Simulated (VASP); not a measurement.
# CrIr (1 ML Cr on Ir(001), 1 substrate layers) in VASP: a series of runs

The runs below take CrIr (1 ML Cr on Ir(001), 1 substrate layers) through single point, with PBEsol.

Program: VASP 6.6.1. These are calculated values, not measurements. Logs are shortened: lines on timing, memory, paths and dates and some standing lists are left out, and cuts for length are marked.

## Step 1: The cell of the first run

The cell holds a slab with vacuum, 2 atoms: a = 2.709 Å, b = 2.709 Å, c = 15.809 Å, α = 90.00°, β = 90.00°, γ = 90.00°.

## Step 2: Single point, PBEsol, collinear spin, ferromagnetic start

The input, INCAR:

```
SYSTEM = CrIr
ALGO     = Normal         ! electronic algorithm
EDIFF    = 1E-6           ! SCF threshold, eV
ENCUT    = 520            ! plane-wave cutoff, eV
GGA      = PS             ! functional
ISIF     = 2              ! what is computed and relaxed
ISMEAR   = -1             ! smearing method
ISPIN    = 2              ! spin polarisation
LASPH    = .TRUE.         ! aspherical terms in the spheres
LCHARG   = .FALSE.        ! write CHGCAR
LMAXMIX  = 4              ! l up to which the mixer works
LORBIT   = 11             ! projections on sites
LREAL    = .FALSE.        ! projectors in reciprocal space
LWAVE    = .FALSE.        ! write WAVECAR
MAGMOM   = 0 2.5          ! initial moments
NBANDS   = 22             ! bands
NELM     = 150            ! most SCF steps
PREC     = Accurate       ! precision mode
SIGMA    = 0.05           ! smearing width, eV
```

The input, KPOINTS:

```
k-points
0
G
  8 8 1
  0 0 0
```

The input, POSCAR:

```
CrIr
1.0
    2.7090680000      0.0000000000      0.0000000000
    0.0000000000      2.7090680000      0.0000000000
    0.0000000000      0.0000000000     15.8086580000
Ir Cr
1 1
Direct
    0.0000000000      0.0000000000      0.4526283296
    0.5000000000      0.5000000000      0.5473716704
```

Potentials or basis: VASP PAW PBE potentials, release 64 (Ir, Cr_pv).

Command:

```sh
$ cat potpaw_PBE.64/Ir/POTCAR potpaw_PBE.64/Cr_pv/POTCAR > POTCAR
$ mpirun -np 1 vasp_std > vasp.out
```

OUTCAR:

```text
SYSTEM = CrIr
   EDIFF = 1E-6
   ENCUT = 520
   GGA = PS
   ISIF = 2
   ISMEAR = -1
   ISPIN = 2
   LASPH = .TRUE.
   LORBIT = 11
   LREAL = .FALSE.
   NELM = 150
   PREC = Accurate

 ion  position               nearest neighbor table
   1  0.000  0.000  0.453-   2 2.43   2 2.43   2 2.43   2 2.43
   2  0.500  0.500  0.547-   1 2.43   1 2.43   1 2.43   1 2.43

  LATTYP: Found a simple tetragonal cell.
 ALAT       =     2.7090680000
 C/A-ratio  =     5.8354600180

  Lattice vectors:

 A1 = (   2.7090680000,   0.0000000000,   0.0000000000)
 A2 = (   0.0000000000,   2.7090680000,   0.0000000000)
 A3 = (   0.0000000000,   0.0000000000,  15.8086580000)

Analysis of symmetry for initial positions (statically):
=====================================================================
 Subroutine PRICEL returns:
 Original cell was already a primitive cell.

 Routine SETGRP: Setting up the symmetry group for a
 simple tetragonal supercell.

 Subroutine GETGRP returns: Found  8 space group operations
 (whereof  8 operations were pure point group operations)
 out of a pool of 16 trial point group operations.

The static configuration has the point symmetry C_4v.

Analysis of symmetry for dynamics (positions and initial velocities):
=====================================================================
 Subroutine PRICEL returns:
 Original cell was already a primitive cell.

 Routine SETGRP: Setting up the symmetry group for a
 simple tetragonal supercell.

 Subroutine GETGRP returns: Found  8 space group operations
 (whereof  8 operations were pure point group operations)
 out of a pool of 16 trial point group operations.

The dynamic configuration has the point symmetry C_4v.

Analysis of structural, dynamic, and magnetic symmetry:
=====================================================================
 Subroutine PRICEL returns:
 Original cell was already a primitive cell.

 Routine SETGRP: Setting up the symmetry group for a
 simple tetragonal supercell.

 Subroutine GETGRP returns: Found  8 space group operations
 (whereof  8 operations were pure point group operations)
 out of a pool of 16 trial point group operations.

The overall configuration has the point symmetry C_4v.

 Subroutine INISYM returns: Found  8 space group operations
 (whereof  8 operations are pure point group operations),
 and found     1 'primitive' translations

----------------------------------------------------------------------------------------

                                     Primitive cell

  volume of cell :     116.0205

  direct lattice vectors                    reciprocal lattice vectors
     2.709068000  0.000000000  0.000000000     0.369130638  0.000000000  0.000000000
     0.000000000  2.709068000  0.000000000     0.000000000  0.369130638  0.000000000
     0.000000000  0.000000000 15.808658000     0.000000000  0.000000000  0.063256476

  length of vectors
     2.709068000  2.709068000 15.808658000     0.369130638  0.369130638  0.063256476

  position of ions in fractional coordinates (direct lattice)
     0.000000000  0.000000000  0.452628330
     0.500000000  0.500000000  0.547371670

  ion indices of the primitive-cell ions
   primitive index   ion index
                 1           1
                 2           2

----------------------------------------------------------------------------------------

 KPOINTS: k-points

Automatic generation of k-mesh.
 Grid dimensions read from file:
 generate k-points for:    8    8    1

 Generating k-lattice:

  Cartesian coordinates                     Fractional coordinates (reciprocal lattice)
     0.046141330  0.000000000  0.000000000     0.125000000  0.000000000  0.000000000
     0.000000000  0.046141330  0.000000000     0.000000000  0.125000000  0.000000000
     0.000000000  0.000000000  0.063256476     0.000000000  0.000000000  1.000000000

  Length of vectors
     0.046141330  0.046141330  0.063256476

  Shift w.r.t. Gamma in fractional coordinates (k-lattice)
     0.000000000  0.000000000  0.000000000

 Subroutine IBZKPT returns following result:
 ===========================================

 Found     15 irreducible k-points:

 Following reciprocal coordinates:
            Coordinates               Weight
  0.000000  0.000000  0.000000      1.000000
  0.125000  0.000000  0.000000      4.000000
  0.250000  0.000000  0.000000      4.000000
  0.375000  0.000000  0.000000      4.000000
  0.500000  0.000000  0.000000      2.000000
  0.125000  0.125000  0.000000      4.000000
  0.250000  0.125000  0.000000      8.000000
  0.375000  0.125000  0.000000      8.000000
  0.500000  0.125000  0.000000      4.000000
  0.250000  0.250000  0.000000      4.000000
  0.375000  0.250000  0.000000      8.000000
  0.500000  0.250000  0.000000      4.000000
  0.375000  0.375000  0.000000      4.000000
  0.500000  0.375000  0.000000      4.000000
  0.500000  0.500000  0.000000      1.000000
   k-points           NKPTS =     15   k-points in BZ     NKDIM =     15   number of bands    NBANDS=     22
   number of dos      NEDOS =    301   number of ions     NIONS =      2
   total plane-waves  NPLWV =  48000
   dimension x,y,z NGX =    20 NGY =   20 NGZ =  120
   dimension x,y,z NGXF=    40 NGYF=   40 NGZF=  240
   ions per type =               1   1
   NGX,Y,Z   is equivalent  to a cutoff of  12.27, 12.27, 12.62 a.u.
   NGXF,Y,Z  is equivalent  to a cutoff of  24.55, 24.55, 25.24 a.u.
 SYSTEM =  CrIr
   PREC   = accura    normal or accurate (medium, high low for compatibility)
   ISTART =      0    job   : 0-new  1-cont  2-samecut
   ICHARG =      2    charge: 1-file 2-atom 10-const
   ISPIN  =      2    spin polarized calculation?
   LNONCOLLINEAR =      F non collinear calculations
   LSORBIT =      F    spin-orbit coupling
   LASPH  =      T    aspherical Exc in radial PAW
   ENCUT  =  520.0 eV  38.22 Ry    6.18 a.u.   5.04  5.04 29.39*2*pi/ulx,y,z
   NELM   =    150;   NELMIN=  2; NELMDL= -5     # of ELM steps
   EDIFF  = 0.1E-05   stopping-criterion for ELM
   LREAL  =      F    real-space projection
   EDIFFG = 0.1E-04   stopping-criterion for IOM
   NSW    =      0    number of steps for IOM
   IBRION =     -1    ionic relax: 0-MD 1-quasi-New 2-CG
   NFREE  =      0    steps in history (QN), initial steepest desc. (CG)
   ISIF   =      2    stress and relaxation
   ISYM   =      2    0-nonsym 1-usesym 2-fastsym
   POTIM  = 0.5000    time-step for ionic-motion
   TEBEG  =    0.0;   TEEND  =   0.0 temperature during run
   PSTRESS=    0.0 pullay stress
   NELECT =      21.0000    total number of electrons
   NUPDOWN=      -1.0000    fix difference up-down
   EMIN   =  10.00;   EMAX   =-10.00  energy-range for DOS
   EFERMI =   0.00;   METHOD = LEGACY
   ISMEAR =    -1;   SIGMA  =   0.05  broadening in eV -4-tet -1-fermi 0-gaus
   EFERMI_NEDOS =   21; number of points for ismear=-14 and -15
   IALGO  =     38    algorithm
   IMIX   =      4    mixing-type and parameters
     AMIX     =   0.40;   BMIX     =  1.00
     AMIX_MAG =   1.60;   BMIX_MAG =  1.00
  volume/ion in A,a.u.               =      58.01       391.47
  Fermi-wavevector in a.u.,A,eV,Ry     =   0.926054  1.749988 11.668031  0.857576
  Thomas-Fermi vector in A             =   2.051975
   LORBIT       =     11    0 simple, 1 ext, 2 COOP (PROOUT), +10 PAW based schemes
   GGA     = PS    functional components
   LHFCALC =     F    Hartree Fock is set to
   AEXX    =    0.0000 exact exchange contribution
   IVDW    =     0    specifies the selected vdW correction
   LEPSILON=     F    determine dielectric tensor
   LRPA    =     F    only Hartree local field effects (RPA)
 spin polarized calculation
  energy-cutoff  :      520.00
  volume of cell :      116.02
 maximum number of plane-waves:      3162
   NGX = 11   NGY = 11   NGZ = 59

 number of electron      20.9999978 magnetization       2.8011086

 Free energy of the ion-electron system (eV)
  ---------------------------------------------------
  ext. energy  EPLUGINS =         0.00000000
  ---------------------------------------------------
  free energy    TOTEN  =       -17.38240380 eV

  energy without entropy =      -17.35314757  energy(sigma->0) =      -17.36777568

 E-fermi :  -1.1461     XC(G=0):  -4.3001

 val. band max:       -1.1615995908   @ k =   0.1250   0.1250   0.0000
 cond. band min:      -1.1090193196   @ k =   0.3750   0.0000   0.0000
 fundamental gap:      0.0525802712
 Fermi energy:        -1.1461224670

 spin component 1

 k-point     1 :       0.0000    0.0000    0.0000
  band No.  band energies     occupation
      1     -45.2426      1.00000
      2     -45.0414      1.00000
      3     -45.0414      1.00000
      4      -9.3102      1.00000
      5      -7.2073      1.00000
      6      -7.0191      1.00000
[... 14 lines left out ...]
     21       6.4357      0.00000
     22       9.3168      0.00000
[... 326 lines left out ...]
 k-point    15 :       0.5000    0.5000    0.0000
  band No.  band energies     occupation
      1     -45.2815      1.00000
      2     -45.2815      1.00000
      3     -45.1931      1.00000
      4      -7.1641      1.00000
      5      -5.9103      1.00000
      6      -5.9103      1.00000
[... 14 lines left out ...]
     21       9.0044      0.00000
     22      10.2639      0.00000
 Fermi energy:        -1.1461224670

 spin component 2

 k-point     1 :       0.0000    0.0000    0.0000
  band No.  band energies     occupation
      1     -42.7644      1.00000
      2     -42.7644      1.00000
      3     -42.6288      1.00000
      4      -9.0489      1.00000
      5      -7.0041      1.00000
      6      -6.2416      1.00000
[... 14 lines left out ...]
     21       8.0609      0.00000
     22       9.6277      0.00000
[... 327 lines left out ...]
  band No.  band energies     occupation
      1     -43.0178      1.00000
      2     -43.0178      1.00000
      3     -42.5742      1.00000
      4      -7.0328      1.00000
      5      -5.5515      1.00000
      6      -5.5515      1.00000
[... 14 lines left out ...]
     21      10.1878      0.00000
     22      10.6117      0.00000

------------------------ aborting loop because EDIFF is reached ----------------------------------------

  FORCE on cell =-STRESS in cart. coord.  units (eV):
  Direction    XX          YY          ZZ          XY          YZ          ZX
  --------------------------------------------------------------------------------------
  -------------------------------------------------------------------------------------
  Total        1.0795630      1.0795630      0.0974808      0.0000000     -0.0000000      0.0000000
  in kB       14.9081504     14.9081504      1.3461544      0.0000000     -0.0000000      0.0000000
  external PRESSURE =      10.3874851 kB  Pullay stress =       0.0000000 kB

 VOLUME and BASIS-vectors are now :
 -----------------------------------------------------------------------------
  energy-cutoff  :      520.00
  volume of cell :      116.02
      direct lattice vectors                 reciprocal lattice vectors
     2.709068000  0.000000000  0.000000000     0.369130638  0.000000000  0.000000000
     0.000000000  2.709068000  0.000000000     0.000000000  0.369130638  0.000000000
     0.000000000  0.000000000 15.808658000     0.000000000  0.000000000  0.063256476

 POSITION                                       TOTAL-FORCE (eV/Angst)
 -----------------------------------------------------------------------------------
      0.00000      0.00000      7.15545         0.000000     -0.000000     -0.074119
      1.35453      1.35453      8.65321         0.000000      0.000000      0.074119
 -----------------------------------------------------------------------------------
    total drift:                               -0.000000      0.000000     -0.001106

  FREE ENERGIE OF THE ION-ELECTRON SYSTEM (eV)
  ---------------------------------------------------
  free  energy   TOTEN  =       -17.3824037970 eV

  energy  without entropy=      -17.3531475711  energy(sigma->0) =      -17.36777568

 total charge

# of ion       s       p       d       tot
------------------------------------------
    1        0.770   0.571   7.075   8.416
    2        0.380   6.303   4.227  10.910
--------------------------------------------------
tot          1.150   6.874  11.302  19.326

 magnetization (x)

# of ion       s       p       d       tot
------------------------------------------
    1       -0.021   0.014  -0.099  -0.106
    2        0.028   0.070   2.338   2.436
--------------------------------------------------
tot          0.007   0.084   2.239   2.330
```

Run time: 75 s. Hardware: 1 thread of Intel Xeon 6975P-C (Granite Rapids), shared host; peak memory 0.28 GiB.

Results:

| Quantity | Value |
| --- | --- |
| Free energy | -17.3824 eV |
| Largest force | 0.074 eV/Å |
| Net moment | 2.80 μB per cell |
| Site moments | Ir -0.11; Cr +2.44 μB |
| Valence electrons inside the program's atomic spheres | Ir 8.42; Cr 10.91 |

Forces on the atoms (eV/Å):
```
Ir   0.000  0.000 -0.074
Cr   0.000  0.000  0.074
```

Caveat: the PAW data sets were made with another functional, which shifts forces and pressure a little; spin-orbit coupling is left out, which moves the levels of the heavy elements.

## Step 3: Single point, PBEsol, collinear spin, ferromagnetic start

The input, INCAR:

```
SYSTEM = CrIr
PREC = Accurate
ENCUT = 520
EDIFF = 1E-6
ISMEAR = -1
SIGMA = 0.05
LREAL = .FALSE.
LASPH = .TRUE.
NELM = 150
ALGO = Normal
ISIF = 2
LWAVE = .FALSE.
LCHARG = .FALSE.
ISPIN = 2
MAGMOM = 0 1.306
LORBIT = 11
NUPDOWN = 1.306
LMAXMIX = 4
GGA = PS
NBANDS = 22
```

The input, KPOINTS:

```
Automatic mesh
0
G
  8 8 1
  0 0 0
```

POSCAR is that of step 2.

Potentials or basis: VASP PAW PBE potentials, release 64 (Ir, Cr_pv).

Command:

```sh
$ cat potpaw_PBE.64/Ir/POTCAR potpaw_PBE.64/Cr_pv/POTCAR > POTCAR
$ mpirun -np 1 vasp_std > vasp.out
```

OUTCAR:

```text
SYSTEM = CrIr
   PREC = Accurate
   ENCUT = 520
   EDIFF = 1E-6
   ISMEAR = -1
   LREAL = .FALSE.
   LASPH = .TRUE.
   NELM = 150
   ISIF = 2
   ISPIN = 2
   LORBIT = 11
   NUPDOWN = 1.306
   GGA = PS

 ion  position               nearest neighbor table
   1  0.000  0.000  0.453-   2 2.43   2 2.43   2 2.43   2 2.43
   2  0.500  0.500  0.547-   1 2.43   1 2.43   1 2.43   1 2.43

  LATTYP: Found a simple tetragonal cell.
 ALAT       =     2.7090680000
 C/A-ratio  =     5.8354600180

  Lattice vectors:

 A1 = (   2.7090680000,   0.0000000000,   0.0000000000)
 A2 = (   0.0000000000,   2.7090680000,   0.0000000000)
 A3 = (   0.0000000000,   0.0000000000,  15.8086580000)

Analysis of symmetry for initial positions (statically):
=====================================================================
 Subroutine PRICEL returns:
 Original cell was already a primitive cell.

 Routine SETGRP: Setting up the symmetry group for a
 simple tetragonal supercell.

[... 559 lines left out ...]
      2     -43.5875      1.00000
      3     -43.5875      1.00000
      4      -9.1607      1.00000
      5      -7.0943      1.00000
      6      -6.4293      1.00000
[... 364 lines left out ...]
     21       9.8183      0.00000
     22      10.3257      0.00000

------------------------ aborting loop because EDIFF is reached ----------------------------------------

  FORCE on cell =-STRESS in cart. coord.  units (eV):
  Direction    XX          YY          ZZ          XY          YZ          ZX
  --------------------------------------------------------------------------------------
  -------------------------------------------------------------------------------------
  Total       -1.1842693     -1.1842693     -0.6833118      0.0000000      0.0000000      0.0000000
  in kB      -16.3540839    -16.3540839     -9.4361473      0.0000000      0.0000000      0.0000000
  external PRESSURE =     -14.0481050 kB  Pullay stress =       0.0000000 kB

 VOLUME and BASIS-vectors are now :
 -----------------------------------------------------------------------------
  energy-cutoff  :      520.00
  volume of cell :      116.02
      direct lattice vectors                 reciprocal lattice vectors
     2.709068000  0.000000000  0.000000000     0.369130638  0.000000000  0.000000000
     0.000000000  2.709068000  0.000000000     0.000000000  0.369130638  0.000000000
     0.000000000  0.000000000 15.808658000     0.000000000  0.000000000  0.063256476

 POSITION                                       TOTAL-FORCE (eV/Angst)
 -----------------------------------------------------------------------------------
      0.00000      0.00000      7.15545         0.000000     -0.000000      0.448640
      1.35453      1.35453      8.65321        -0.000000      0.000000     -0.448640
 -----------------------------------------------------------------------------------
    total drift:                               -0.000000     -0.000000     -0.001150

  FREE ENERGIE OF THE ION-ELECTRON SYSTEM (eV)
  ---------------------------------------------------
  free  energy   TOTEN  =       -17.3438025499 eV

  energy  without entropy=      -17.3123732990  energy(sigma->0) =      -17.32808792

 total charge

# of ion       s       p       d       tot
------------------------------------------
    1        0.768   0.566   7.059   8.393
    2        0.382   6.293   4.232  10.906
--------------------------------------------------
tot          1.150   6.859  11.291  19.299

 magnetization (x)

# of ion       s       p       d       tot
------------------------------------------
    1       -0.011   0.001   0.034   0.024
    2        0.014   0.039   0.987   1.039
--------------------------------------------------
tot          0.003   0.040   1.021   1.064
```

OSZICAR:

```text
N       E                     dE             d eps       ncg     rms          rms(c)
DAV:   1     0.145292360611E+03    0.14529E+03   -0.10641E+04  1560   0.782E+02
DAV:   2    -0.135336820102E+02   -0.15883E+03   -0.14357E+03  1356   0.232E+02
DAV:   3    -0.195410266823E+02   -0.60073E+01   -0.59356E+01  1592   0.519E+01
[... 19 lines left out ...]
DAV:  23    -0.173437912399E+02   -0.17292E-04   -0.73110E-07  1196   0.262E-03    0.696E-04
DAV:  24    -0.173437974285E+02   -0.61886E-05   -0.16401E-07  1192   0.991E-04    0.471E-04
DAV:  25    -0.173438010708E+02   -0.36422E-05   -0.12999E-07  1168   0.717E-04    0.325E-04
DAV:  26    -0.173438022189E+02   -0.11482E-05   -0.66459E-08  1190   0.792E-04    0.165E-04
DAV:  27    -0.173438025499E+02   -0.33103E-06   -0.91368E-09  1094   0.284E-04
   1 F= -.17343803E+02 E0= -.17328088E+02  d E =-.314293E-01  mag=     1.3060
```

stdout:

```text
POSCAR found type information on POSCAR IrCr
 POSCAR found :  2 types and       2 ions
 scaLAPACK will be used
 -----------------------------------------------------------------------------
|                                                                             |
|                                                                             |
|     You enforced a specific xc type in the INCAR file but a different       |
|     I HOPE YOU KNOW WHAT YOU ARE DOING!                                     |
|                                                                             |
 -----------------------------------------------------------------------------

 LDA part: xc-table for (Slater+PW92), standard interpolation
 POSCAR, INCAR and KPOINTS ok, starting setup
 FFT: planning ... GRIDC
 FFT: planning ... GRID_SOFT
 FFT: planning ... GRID
 WAVECAR not read
 entering main loop
```

Wall time 69 s (1 thread of Intel Xeon 6975P-C (Granite Rapids), shared host); peak memory 0.28 GiB.

What came out:

| Property | Result |
| --- | --- |
| Free energy | -17.3438 eV |
| Largest force | 0.449 eV/Å |
| Net moment | 1.31 μB per cell |
| Site moments | Ir +0.02; Cr +1.04 μB |
| Valence electrons inside the program's atomic spheres | Ir 8.39; Cr 10.91 |

Forces in eV/Å, atoms in the order of the input:
```
Ir   0.000  0.000  0.449
Cr   0.000  0.000 -0.449
```

Caveat: the PAW data sets were made with another functional, which shifts forces and pressure a little; spin-orbit coupling is left out, which moves the levels of the heavy elements; the total moment is fixed, so each spin has its own Fermi level.

[end of part 1 of 2]
